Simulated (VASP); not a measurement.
Input:

```yaml
crystal:
  lattice:
    - [4.40175, 2.27379, 2.27379]
    - [2.27379, 4.40175, 2.27379]
    - [2.27379, 2.27379, 4.40175]
  atoms:
    - { symbol: Fe, position: [0.00000, 0.00000, 0.00000], spin: 4.0 }
    - { symbol: Fe, position: [0.50000, 0.50000, 0.50000], spin: -4.0 }
    - { symbol: O, position: [0.25000, 0.25000, 0.25000] }
    - { symbol: O, position: [0.75000, 0.75000, 0.75000] }
```

The numbers are results of PBE GGA + U (Dudarev), VASP's PBE PAW potentials (set 64) (plane waves; VASP 6.6.1), not measurements. Run with 520 eV cut-off, 11×11×11 Γ-centred mesh, first-order Methfessel-Paxton smearing of 0.10 eV, potentials Fe O, U − J: Fe 5.30 eV.

Task: What does the run give for the cell moment, energy per atom (σ→0), band gap (on the k-mesh) with the smallest direct gap where there is one?

Result: 
```yaml
band gap (on the k-mesh): none (metal, semimetal or under 0.01 eV)
cell_moment: 0.00 μB
energy per atom (σ→0): -6248 meV/atom
```

Task: Give the moment on each site (PAW-sphere projection).

Result: 
```json
[
 {"site": "Fe1", "moment (μB)": "3.78"},
 {"site": "Fe2", "moment (μB)": "-3.78"},
 {"site": "O3", "moment (μB)": "0.00"},
 {"site": "O4", "moment (μB)": "0.00"}
]
```

Only differences to runs with the same potentials and settings are physical.

The compound is FeO in the rock salt, AFM-II order structure. It was relaxed first. The start is the result of an earlier pass. A gapless solution with U can be a metastable orbital state.
